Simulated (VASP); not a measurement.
A VASP calculation is set up with these files.

**KPOINTS**
```
Automatic mesh
0
Gamma
11 11 6
0 0 0
```

INCAR:
```
SYSTEM = Re
PREC = Accurate
ENCUT = 400
EDIFF = 1E-6
NELM = 100
ALGO = Normal
LREAL = .FALSE.
LASPH = .TRUE.
ISMEAR = 1
SIGMA = 1.5
GGA = PE
LMAXMIX = 6
LWAVE = .FALSE.
LCHARG = .FALSE.
ISIF = 2
```

POSCAR:
```
Re
1
    1.3800000000    -2.3902300000     0.0000000000
    1.3800000000     2.3902300000     0.0000000000
    0.0000000000     0.0000000000     4.4600000000
Re
2
Direct
  0.3333330000   0.6666670000   0.2500000000
  0.6666670000   0.3333330000   0.7500000000
```

POTCAR, in this order: Re (PBE.64 set). Program: vasp_std.

Q: What happens when VASP runs on this input?

A: There is a fault: SIGMA is far too large. The run ends without an error. Against the sound run, the energy per atom (σ→0) rises by 0.007 eV/atom; the pressure decreases by 0.19 GPa.

### standard output
```
 POSCAR found type information on POSCAR Re
 POSCAR found :  1 types and       2 ions
 Reading from existing POTCAR
 Reading from existing POTCAR
 LDA part: xc-table for (Slater+PW92), standard interpolation
 POSCAR, INCAR and KPOINTS ok, starting setup
 WAVECAR not read
 entering main loop
       N       E                     dE             d eps       ncg     rms          rms(c)
DAV:   1     0.186310036150E+02    0.18631E+02   -0.62084E+03  2711   0.141E+03
DAV:   2    -0.221100435822E+02   -0.40741E+02   -0.35355E+02  2400   0.335E+02
DAV:   3    -0.259936697984E+02   -0.38836E+01   -0.31777E+01  2595   0.149E+02
DAV:   4    -0.262007592935E+02   -0.20709E+00   -0.18996E+00  2477   0.184E+01
DAV:   5    -0.262091776009E+02   -0.84183E-02   -0.78431E-02  2514   0.227E+00    0.429E+01
DAV:   6    -0.251794030689E+02    0.10298E+01   -0.99451E-01  2576   0.310E+01    0.176E+01
DAV:   7    -0.248270443596E+02    0.35236E+00   -0.71745E-01  2684   0.252E+01    0.663E-01
DAV:   8    -0.248144051128E+02    0.12639E-01   -0.88882E-03  2724   0.119E+00    0.205E-01
DAV:   9    -0.248135081481E+02    0.89696E-03    0.50633E-04  2694   0.276E-01    0.363E-02
DAV:  10    -0.248134391004E+02    0.69048E-04    0.78121E-04  2350   0.572E-02    0.637E-03
DAV:  11    -0.248133746143E+02    0.64486E-04    0.62437E-04  1278   0.193E-02    0.402E-03
DAV:  12    -0.248133207996E+02    0.53815E-04    0.52011E-04  1214   0.117E-02    0.195E-03
DAV:  13    -0.248132864451E+02    0.34354E-04    0.33663E-04  1145   0.113E-02    0.610E-04
DAV:  14    -0.248132635228E+02    0.22922E-04    0.22596E-04  1091   0.101E-02    0.127E-03
DAV:  15    -0.248132471727E+02    0.16350E-04    0.16206E-04  1079   0.925E-03    0.353E-04
DAV:  16    -0.248132352488E+02    0.11924E-04    0.11837E-04  1046   0.782E-03    0.170E-03
DAV:  17    -0.248132268128E+02    0.84359E-05    0.84084E-05  1034   0.698E-03    0.862E-05
DAV:  18    -0.248132208973E+02    0.59155E-05    0.58965E-05  1025   0.618E-03    0.962E-04
DAV:  19    -0.248132166817E+02    0.42156E-05    0.42047E-05   983   0.582E-03    0.200E-04
DAV:  20    -0.248132136324E+02    0.30493E-05    0.30445E-05   950   0.520E-03    0.875E-04
DAV:  21    -0.248132113780E+02    0.22544E-05    0.22512E-05   932   0.482E-03    0.364E-04
DAV:  22    -0.248132097114E+02    0.16666E-05    0.16642E-05   920   0.446E-03    0.852E-04
DAV:  23    -0.248132084711E+02    0.12403E-05    0.12379E-05   890   0.408E-03    0.429E-04
DAV:  24    -0.248132075358E+02    0.93537E-06    0.93453E-06   857   0.393E-03

 -----------------------------------------------------------------------------
|                                                                             |
|               ----> ADVICE to this user running VASP <----                  |
|                                                                             |
|     Your highest band is occupied at some k-points! Unless you are          |
|     performing a calculation for an insulator or semiconductor, without     |
|     unoccupied bands, you have included TOO FEW BANDS!! Please increase     |
|     the parameter NBANDS in file INCAR to ensure that the highest band      |
|     is unoccupied at all k-points. It is always recommended to include      |
|     a few unoccupied bands to accelerate the convergence of                 |
|     molecular-dynamics runs (even for insulators or semiconductors),        |
|     since the presence of unoccupied bands improves wavefunction            |
|     prediction and helps to suppress 'band-crossings'.                      |
|                                                                             |
 -----------------------------------------------------------------------------

   1 F= -.24813208E+02 E0= -.24823359E+02  d E =0.304539E-01
```

**OUTCAR**
```
------------------------ aborting loop because EDIFF is reached ----------------------------------------
  FORCE on cell =-STRESS in cart. coord.  units (eV):
  Direction    XX          YY          ZZ          XY          YZ          ZX
  --------------------------------------------------------------------------------------
  Total        1.1566760      1.1566759      0.6302836     -0.0000000      0.0000000     -0.0000000
  in kB       62.9852257     62.9852196     34.3212402     -0.0000000      0.0000000     -0.0000000
  external PRESSURE =      53.4305618 kB  Pullay stress =       0.0000000 kB
  volume of cell :       29.42
      direct lattice vectors                 reciprocal lattice vectors
     1.380000000 -2.390230000  0.000000000     0.362318841 -0.209184890  0.000000000
     1.380000000  2.390230000  0.000000000     0.362318841  0.209184890  0.000000000
     0.000000000  0.000000000  4.460000000     0.000000000  0.000000000  0.224215247
 POSITION                                       TOTAL-FORCE (eV/Angst)
 -----------------------------------------------------------------------------------
      1.38000      0.79674      1.11500        -0.000000      0.000000      0.000000
      1.38000     -0.79674      3.34500         0.000000     -0.000000      0.000000
 -----------------------------------------------------------------------------------
    total drift:                               -0.000000      0.000008     -0.000016
  FREE ENERGIE OF THE ION-ELECTRON SYSTEM (eV)
  ---------------------------------------------------
  free  energy   TOTEN  =       -24.8132075358 eV

  energy  without entropy=      -24.8436614513  energy(sigma->0) =      -24.82335884
```
(Selected blocks of OUTCAR.)

To mend it, set SIGMA = 0.1.

The mended run (PBE GGA, plane waves, VASP's PBE PAW potentials (set 64)) converges, and its OSZICAR ends with
```
   1 F= -.24836738E+02 E0= -.24837223E+02  d E =0.145619E-02
```

The compound is Re in the hcp structure. The cell was not relaxed at this level. The warning that the highest band is occupied comes from the wide smearing: at SIGMA = 0.1, with the same 11 bands, VASP does not give it.
